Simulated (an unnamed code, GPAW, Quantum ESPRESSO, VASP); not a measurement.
One structure in several programs: Te₂Mo (P6_3/mmc, 6 atoms in the cell)

Self-consistent single point.

```
Te2Mo
1.0
    3.50111     0.00000     0.00000
   -1.75056     3.03205     0.00000
    0.00000     0.00000    14.38265
Te Mo
4 2
Direct
  0.33333   0.66667   0.62782
  0.66667   0.33333   0.37218
  0.66667   0.33333   0.12782
  0.33333   0.66667   0.87218
  0.33333   0.66667   0.25000
  0.66667   0.33333   0.75000
```

Shared settings, as the unnamed code writes them: kpoints.mp_grid.grid = 6 6 2; scf.occupations.method = fixed. Potentials and cutoffs stand in the table.

```tsv
code	model	pressure (GPa)	largest force (eV/Å)	gap on the mesh (eV)	cutoff
VASP	PBEsol, VASP's PBE PAW potentials (set 64)	2.49	0.752	0.957	300 eV
GPAW	PBEsol, GPAW PAW datasets PBEsol (made by gpaw-setup)	1.72	0.619	0.952	550 eV
unnamed code	PBEsol, PAW files made with PBE	2.41	0.709	0.970	420 eV
Quantum ESPRESSO	PBEsol, PSlibrary PAW (PBE) pseudopotentials	2.71	0.785	0.956	55 Ry
```

Gaps are read on the mesh.

On the unnamed code's run: spin-orbit coupling is off.

The spread over the programs that give each value: pressure within 0.99 GPa; largest force within 0.166 eV/Å; gap on the mesh within 0.018 eV.

The unnamed code's pressure is given at a fixed set of plane waves, as the other plane-wave codes print theirs; with its correction for the finite basis it is 2.44 GPa. In the force vectors, GPAW (by 0.112) lies more than 0.08 eV/Å from the median of the plane-wave programs.

VASP's run is marked for a possible Pulay error in its stress at this cutoff; no cutoff test was made.

VASP ran the fixed occupations as a Gaussian smearing of 0.01 eV.

The starting cell comes from a database of computed structures (which also holds hypothetical and non-ambient phases and stackings), without a prior relaxation at this level. Its lattice was rescaled by a random factor within 2.5 % of one.

Left out of this page: CP2K, Elk, FLEUR and SIESTA (not drawn, or without a comparable value).

Keys are those of the unnamed code.
